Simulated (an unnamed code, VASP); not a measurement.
# Li2P8H84C33O34F12 in two plane-wave programs

Wanted: the spread between two codes on one cell, functional and k mesh. The cell is taken from a series of runs on this material, whose earlier steps may have relaxed, scaled, displaced or heated it; both programs get it as it stands.

Main program and level: unnamed code; plane waves, with VASP 6.6.1 beside it; PBE with D3(BJ).

## Step 1: The structure

The cell holds 173 atoms: 33 C, 34 O, 8 P, 84 H, 12 F and 2 Li. Its edges and angles: a = 12.548 Å, b = 12.548 Å, c = 12.548 Å, α = 90.0°, β = 90.0°, γ = 90.0°.

## Step 2: VASP: single point, PBE with D3(BJ)

With cell and atoms fixed, the geometry can't cause a difference; cores, projectors, grids and the points listed under the comparison can.

Lines of VASP's logs that name or quote its potential files are left out.

File INCAR:

```
SYSTEM = Li2P8H84C33O34F12
PREC = Accurate
ENCUT = 650
EDIFF = 1E-06
NELM = 120
ISMEAR = -1
SIGMA = 0.025
LREAL = Auto
ALGO = Normal
GGA = PE
IVDW = 12
NBANDS = 396
LORBIT = 11
LWAVE = .FALSE.
LCHARG = .FALSE.
ISIF = 2
LASPH = .TRUE.
GGA_COMPAT = .FALSE.
EFERMI = MIDGAP
```

File POSCAR:

```
Li2P8H84C33O34F12
1.0
   12.5481000000      0.0000000000      0.0000000000
    0.0000000000     12.5481000000      0.0000000000
    0.0000000000      0.0000000000     12.5481000000
C O P H F Li
33 34 8 84 12 2
Direct
    0.5264800000      0.8087200000      0.2120700000
    0.6509000000      0.7386000000      0.5655300000
    0.7715900000      0.9405000000      0.4209000000
    0.9927700000      0.8941800000      0.1993000000
    0.2497900000      0.7357300000      0.0334700000
    0.2147300000      0.8643000000      0.3529600000
    0.3506400000      0.4670200000      0.1282000000
    0.1330500000      0.5231800000      0.3935000000
    0.4677600000      0.4212000000      0.4062900000
    0.4596000000      0.5902200000      0.8729400000
    0.3322800000      0.3699800000      0.6370100000
    0.1443000000      0.5645200000      0.7800800000
    0.3920600000      0.1424500000      0.0282600000
    0.3677700000      0.0996500000      0.3696500000
    0.6949900000      0.1578400000      0.2082800000
    0.5503800000      0.0175000000      0.6740700000
    0.4949200000      0.8688800000      0.9168300000
    0.2270600000      0.9820800000      0.7765400000
    0.6503900000      0.3660500000      0.8452200000
    0.7084800000      0.2634700000      0.8126400000
    0.6369600000      0.3468400000      0.6754500000
    0.8406200000      0.6745400000      0.0214200000
    0.7742400000      0.6296500000      0.9304500000
    0.7242700000      0.5560000000      0.0885300000
    0.8002700000      0.3751600000      0.3854900000
    0.8793300000      0.3825300000      0.2971000000
    0.8074300000      0.5489100000      0.3475700000
    0.9208100000      0.0646800000      0.9333500000
    0.9399500000      0.9543600000      0.8843800000
    0.7709000000      0.9732000000      0.9408700000
[... 137 atom lines left out ...]
    0.9843000000      0.2516300000      0.1067100000
    0.9975500000      0.3146700000      0.9332300000
    0.1536100000      0.2734300000      0.0328500000
    0.0965400000      0.4443300000      0.9760600000
    0.3765000000      0.7371000000      0.5079500000
    0.9594400000      0.5363600000      0.1596700000
```

File KPOINTS:

```
Automatic mesh
0
Gamma
1 1 1
0 0 0
```

Potentials, in the order of the species: C, O, P, H, F and Li_sv (PBE family, release 64).

Run with:

```sh
$ export OMP_NUM_THREADS=3
$ mpirun -np 1 vasp_gam
```

Numbers of over 12 decimals in the logs are rounded to 6 here.

The program printed:

```text
[banner, memory and clock lines left out]
running    1 mpi-ranks, on    1 nodes
[...]
Offloading initialized ...    1 GPUs detected
[...]
LDA part: xc-table for (Slater+PW92), standard interpolation
 POSCAR, INCAR and KPOINTS ok, starting setup
[...]
entering main loop
       N       E                     dE             d eps       ncg     rms          rms(c)
DAV:   1     0.522751662118E+04    0.52275E+04   -0.33486E+05   792   0.156E+03
DAV:   2    -0.450993211874E+03   -0.56785E+04   -0.54137E+04   992   0.347E+02
DAV:   3    -0.101492559638E+04   -0.56393E+03   -0.55919E+03   968   0.114E+02
DAV:   4    -0.103245806082E+04   -0.17532E+02   -0.17447E+02  1024   0.193E+01
[...]
DAV:  19    -0.948088107664E+03    0.55376E-05   -0.82191E-06   952   0.753E-03    0.530E-03
DAV:  20    -0.948088104720E+03    0.29433E-05   -0.22922E-06   736   0.521E-03    0.223E-03
DAV:  21    -0.948088104118E+03    0.60265E-06   -0.14291E-06   704   0.340E-03
   1 F= -.95697325E+03 E0= -.95697325E+03  d E =0.000000E+00
```

Parts of OUTCAR (step 2):

```text
  FREE ENERGIE OF THE ION-ELECTRON SYSTEM (eV)
  ---------------------------------------------------
  free  energy   TOTEN  =      -956.9732506108 eV

  energy  without entropy=     -956.9732506108  energy(sigma->0) =     -956.97325061
```

The run ends at a pressure of 1.02 GPa, with forces up to 5.0 eV/Å.

## Step 3: unnamed code: single point, PBE with D3(BJ)

The unnamed code runs on its default PAW (the set named soft_2) files.

The same cell, functional, mesh and smearing now go to the unnamed code, which takes its cutoff from its data sets.

File input.yaml:

```yaml
crystal:
  lattice:
    - [12.5481, 0.0, 0.0]
    - [0.0, 12.5481, 0.0]
    - [0.0, 0.0, 12.5481]
  atoms:
    - { symbol: C, position: [0.52648, 0.80872, 0.21207] }
    - { symbol: O, position: [0.61591, 0.82833, 0.27667] }
    - { symbol: P, position: [0.58845, 0.83352, 0.40434] }
    - { symbol: O, position: [0.47529, 0.83466, 0.44424] }
    - { symbol: O, position: [0.65418, 0.73527, 0.4541] }
    - { symbol: C, position: [0.6509, 0.7386, 0.56553] }
    - { symbol: O, position: [0.66235, 0.92987, 0.45212] }
    - { symbol: C, position: [0.77159, 0.9405, 0.4209] }
    - { symbol: H, position: [0.50439, 0.72536, 0.22034] }
    - { symbol: H, position: [0.46807, 0.84793, 0.25539] }
    - { symbol: H, position: [0.54561, 0.84108, 0.13124] }
    - { symbol: H, position: [0.68329, 0.6688, 0.60264] }
    - { symbol: H, position: [0.56692, 0.75278, 0.58902] }
    - { symbol: H, position: [0.70693, 0.80101, 0.58993] }
    - { symbol: H, position: [0.77368, 0.01554, 0.38331] }
    - { symbol: H, position: [0.81689, 0.94859, 0.4958] }
    - { symbol: H, position: [0.79788, 0.87042, 0.37437] }
    - { symbol: C, position: [0.99277, 0.89418, 0.1993] }
    - { symbol: O, position: [0.09511, 0.85896, 0.15716] }
    - { symbol: P, position: [0.13724, 0.74285, 0.19756] }
    - { symbol: O, position: [0.0565, 0.65479, 0.17739] }
    - { symbol: O, position: [0.24976, 0.72294, 0.14093] }
    - { symbol: C, position: [0.24979, 0.73573, 0.03347] }
    - { symbol: O, position: [0.16436, 0.76581, 0.32653] }
    - { symbol: C, position: [0.21473, 0.8643, 0.35296] }
    - { symbol: H, position: [0.96688, 0.83955, 0.26931] }
    - { symbol: H, position: [0.99617, 0.97376, 0.22517] }
    - { symbol: H, position: [0.93897, 0.89057, 0.12716] }
    - { symbol: H, position: [0.32906, 0.71179, 0.01094] }
    - { symbol: H, position: [0.23443, 0.82004, 0.0103] }
[... 137 atom lines left out ...]
    - { symbol: F, position: [0.9843, 0.25163, 0.10671] }
    - { symbol: F, position: [0.99755, 0.31467, 0.93323] }
    - { symbol: F, position: [0.15361, 0.27343, 0.03285] }
    - { symbol: F, position: [0.09654, 0.44433, 0.97606] }
    - { symbol: Li, position: [0.3765, 0.7371, 0.50795] }
    - { symbol: Li, position: [0.95944, 0.53636, 0.15967] }
kpoints:
  mp_grid: { grid: [1, 1, 1] }
hamiltonian:
  xc: pbe
  dispersion: d3bj
scf:
  occupations: { method: fermi_dirac, width: 0.025 }
output:
  forces: true
```

Run with:

```sh
$ dft run input.yaml --threads 4 --pin off --max-ram 8192MiB --backend cpu --events-out ev --progress --plain --runs-dir out
```

The program printed:

```text
Engine: dft, aarch64-unknown-linux-gnu
Pseudopotentials: kind: paw
Pseudopotential: C, paw, valence charge 4, recommended cutoff 420 eV (normal), C.paw
Pseudopotential: O, paw, valence charge 6, recommended cutoff 420 eV (normal), O.paw
Pseudopotential: P, paw, valence charge 5, recommended cutoff 420 eV (normal), P.paw
Pseudopotential: H, paw, valence charge 1, recommended cutoff 420 eV (normal), H.paw
Pseudopotential: F, paw, valence charge 7, recommended cutoff 420 eV (normal), F.paw
Pseudopotential: Li, paw, valence charge 3, recommended cutoff 420 eV (normal), Li.paw
Functional definition: PBE
  parameter kappa = 0.804
  parameter beta = 0.066725
  exchange = pbe_x(kappa = kappa, mu = beta*pi^2/3)
  correlation = pbe_c(beta = beta)
Crystal: 173 atoms, lattice volume = 1975.759 Å³
Basis set: ecut = 420 eV, 38497 PW (Γ), exchange–correlation on 180×180×180 points (8 copies of the dense FFT grid, shifted against one another)
Bands: 448, of which v1, the nominal top of the filled ones, is band 275 counted from 1 (274 counted from 0)
Symmetry: 1 space group operations
Space group: P1 (ITA 1), of the structure as read, at distance tolerance 1.3e-4 Å
k-points: 1
Non-local potential: C, projectors of the file, l = 0: 2, l = 1: 2, l = 2: 1
Non-local potential: O, projectors of the file, l = 0: 2, l = 1: 2, l = 2: 1
Non-local potential: P, projectors of the file, l = 0: 2, l = 1: 2, l = 2: 2
Non-local potential: H, projectors of the file, l = 0: 2, l = 1: 1
Non-local potential: F, projectors of the file, l = 0: 2, l = 1: 2, l = 2: 1
Non-local potential: Li, projectors of the file, l = 0: 3, l = 1: 2, l = 2: 1
PAW form: soft (Blöchl's): semilocal exchange-correlation on the pseudo side does not see the compensation charge
PAW one-centre angular grid: C, 110 points (default); XC on 64 Gauss nodes
PAW one-centre angular grid: O, 110 points (default); XC on 64 Gauss nodes
PAW one-centre angular grid: P, 110 points (default); XC on 64 Gauss nodes
PAW one-centre angular grid: H, 110 points (default); XC on 64 Gauss nodes
PAW one-centre angular grid: F, 110 points (default); XC on 64 Gauss nodes
PAW one-centre angular grid: Li, 110 points (default); XC on 64 Gauss nodes
Initial density: superposition of atomic densities (neutral atoms: chi_scale 0, normalization atom), corrected by the library's trained network
Initial wavefunctions: pseudopotential atomic-orbital guess
Functional: x = pbe(κ = 0.804, μ = 0.219515), c = pbe(β = 0.066725)
SCF iter   1: F=—  HF=-45075.533182 eV  |F-HF|=—  |Δ(HF+E_count)|=         —  Δρ=5.79e-3  dr2=8.24e-1  ethr=1.77e-3  ⟨swp⟩=6.0  Hψ=2214  notcnv=0  defer=150
preconditioner: auto → Resta (q_TF=auto, 2.205 Å⁻¹)  ε∞=2.4  [insulator: Δε(μ)=4.853 eV  Ē_g=16.532 eV  σ=0.025 eV  W_gap=1.00  n_scr=364 (ndim 8)  ℏωp=19.4 eV  f_vac=0.290  D(μ)=0.00/eV (n_scr^D=0)  ε∞_Penn≈2.4]
SCF iter   2: F=—  HF=-45075.341495 eV  |F-HF|=—  |Δ(HF+E_count)|=   1.92e-1  Δρ=3.04e-3  dr2=1.85e-1  ethr=1.50e-4  ⟨swp⟩=2.0  Hψ=639  notcnv=0  defer=164
SCF iter   3: F=—  HF=-45075.316921 eV  |F-HF|=—  |Δ(HF+E_count)|=   2.46e-2  Δρ=1.34e-3  dr2=4.87e-2  ethr=3.37e-5  ⟨swp⟩=4.0  Hψ=566  notcnv=0  defer=35
automatic band count: iteration 3 solves 319 bands in place of 448: the levels show a gap, and the empty bands left out lie too high to hold charge; the band table lists the bands solved (type scf.n_extra_bands for more)
SCF iter   4: F=—  HF=-45075.307686 eV  |F-HF|=—  |Δ(HF+E_count)|=   9.24e-3  Δρ=4.67e-4  dr2=5.42e-3  ethr=8.86e-6  ⟨swp⟩=3.0  Hψ=571  notcnv=0  defer=35
SCF iter   5: F=—  HF=-45075.306981 eV  |F-HF|=—  |Δ(HF+E_count)|=   7.05e-4  Δρ=2.67e-4  dr2=1.34e-3  ethr=9.86e-7  ⟨swp⟩=3.0  Hψ=644  notcnv=0  defer=35
SCF iter   6: F=—  HF=-45075.306745 eV  |F-HF|=—  |Δ(HF+E_count)|=   2.36e-4  Δρ=1.13e-4  dr2=2.21e-4  ethr=2.43e-7  ⟨swp⟩=3.0  Hψ=544  notcnv=0  defer=35
SCF iter   7: F=—  HF=-45075.306732 eV  |F-HF|=—  |Δ(HF+E_count)|=   1.32e-5  Δρ=2.99e-5  dr2=1.85e-5  ethr=4.01e-8  ⟨swp⟩=3.0  Hψ=584  notcnv=0  defer=35
SCF iter   8: F=—  HF=-45075.310089 eV  |F-HF|=—  |Δ(HF+E_count)|=   3.36e-3  Δρ=1.38e-5  dr2=3.46e-6  ethr=3.37e-9  ⟨swp⟩=3.0  Hψ=623  notcnv=0  defer=35
SCF iter   9: F=—  HF=-45075.310088 eV  |F-HF|=—  |Δ(HF+E_count)|=   3.70e-7  Δρ=5.46e-6  dr2=5.37e-7  ethr=6.29e-10  ⟨swp⟩=2.0  Hψ=552  notcnv=0  defer=35
SCF iter  10: F=-45075.310088 eV  HF=-45075.310088 eV  |F-HF|=1.57e-8  |Δ(HF+E_count)|=   3.95e-8  Δρ=1.69e-6  dr2=5.86e-8  ethr=1.82e-11  ⟨swp⟩=5.0  Hψ=1201  notcnv=0
SCF 1 converged in 10 iterations: F = -45075.310088 eV  dr2 = 5.86e-8
  greatest PAW one-centre occupation: 1.000 electrons in one spin orbital (limit 2), on the Li atom at site 172 (counted from 0), in its partial waves of l = 0
SCF converged after 10 iterations
Free energy (F): -45075.310088 eV
Harris-Foulkes:  -45075.310088 eV  (|F-HF|=1.57e-8)
[...]
atom   9  H      0.04780019    -0.55985678    -0.87634701
  atom  10  H     -2.46862759     1.39812495    -0.15563663
  atom  11  H     -0.51558090    -0.49343165     0.69843138
  atom  12  H      0.02023325    -1.07941452    -0.15569412
  atom  13  H      0.57833155    -0.08760720     0.52821044
  atom  14  H     -0.35436994     0.25729415     0.41395401
  atom  15  H      0.49158458     1.08331686    -1.26228628
  atom  16  H      0.07934431    -0.37011149    -0.28980254
  atom  17  H      0.15898597     0.56335392     0.12148497
  atom  18  C     -1.11779885    -2.73260706    -0.64342817
  atom  19  O      0.84798378    -0.59688969     0.21861103
  atom  20  P     -1.44299830    -0.22525137     1.75410938
  atom  21  O      1.30435388     1.57678497     0.54308386
  atom  22  O     -1.22391274     0.77619818     3.74873965
  atom  23  C     -0.07685932     1.24311475    -2.45012127
  atom  24  O     -1.21624100    -1.19759335    -2.07844615
  atom  25  C     -0.44455155     0.62981083     0.51243451
  atom  26  H      0.22870313     1.00923055    -1.38643305
  atom  27  H      0.49690830     1.53707367     0.53336418
  atom  28  H      0.09898115    -0.11475489     1.11641608
  atom  29  H      0.24954866    -0.27112899    -0.81901552
  atom  30  H      0.34613565    -0.28908366     0.02676224
  atom  31  H     -0.02827632    -0.64486906    -0.60680898
  atom  32  H     -0.36816742     0.03818111    -0.96932956
[...]
atom 166  F      0.95324955    -0.46529110    -0.40197469
  atom 167  F     -0.65155131     0.75818861     0.19997013
  atom 168  F      0.77926281    -0.16955470     0.11945735
  atom 169  F     -0.11656471    -1.73719534    -0.45163996
  atom 170  F      0.20172939     0.32206880     0.25980381
  atom 171  F      1.63153124     1.01041903     1.06269621
  atom 172  Li     0.09689969    -0.19944919     0.40264887
  atom 173  Li     0.26588528     0.08971575     0.15095677
  max |Σ_I F_I| component: 1.14e-4 eV/Å
```

The job ended after 21 s (4 threads of Arm Neoverse V2, shared host; peak memory 2.8 GiB).

## Step 4: Comparison

Known differences besides the potentials themselves: the cutoff is 420 eV in the unnamed code and 650 eV in VASP (PREC = Accurate, projectors in real space). Total energies have different zeros and are not compared.

Both answers:

| quantity | unnamed code | VASP | difference |
| --- | --- | --- | --- |
| gap on the k mesh (eV) | 4.313 | 4.309 | +0.005 |

Forces on 9 of the 173 atoms, those with the largest forces and the largest differences (eV/Å; atoms numbered as in POSCAR):

| atom | unnamed code x, y, z | VASP x, y, z |
| --- | --- | --- |
| C17 | 2.199, 1.332, 2.271 | 2.237, 1.358, 2.445 |
| C18 | -4.567, 1.092, 0.138 | -4.695, 1.197, 0.079 |
| C21 | 0.582, 2.408, -3.847 | 0.552, 2.451, -4.066 |
| C30 | 1.077, 0.374, -3.070 | 0.834, 0.328, -3.082 |
| O40 | -1.224, 0.776, 3.749 | -1.319, 0.783, 3.933 |
| O44 | 4.179, 0.567, -2.350 | 4.340, 0.583, -2.452 |
| O56 | -0.871, -1.511, -2.631 | -0.974, -1.482, -2.828 |
| P70 | -1.453, 1.076, -3.143 | -1.457, 1.092, -3.149 |
| P71 | -3.030, -1.593, 1.596 | -3.029, -1.573, 1.569 |

The forces differ by 57 meV/Å r.m.s., which is 5.3 % of the r.m.s. force of 1.066 eV/Å (both taken over all components). A gap on the mesh is an upper bound, since the band edges may lie between its points.

## Step 5: Results

```
r.m.s. force difference (single point, PBE with D3(BJ)) : 5.3 % of the r.m.s. force
```

What this shows: The r.m.s. force difference is 5.3 % of the r.m.s. force (single point, PBE with D3(BJ)), beyond the 3 % picked in this series as the mark of a large difference. What causes the difference of the single point, PBE with D3(BJ) pair stays open here. How closely two codes agree says nothing of how well the functional describes the real material.

[Lines on the potential files, build, host, timing and source positions are cut from VASP's logs without a mark.]

[Logs are printed without paths, hosts, clocks, repeated set-up lines and the standing remarks that a program may print on its own settings, such as how far it seeks lower states.]

[Hosts, paths, dates, database ids (printed as entryN), source tags and the programs' standing remarks are cut or masked in the printed files.]

[VASP runs that did not converge can be left out without a line of their own.]
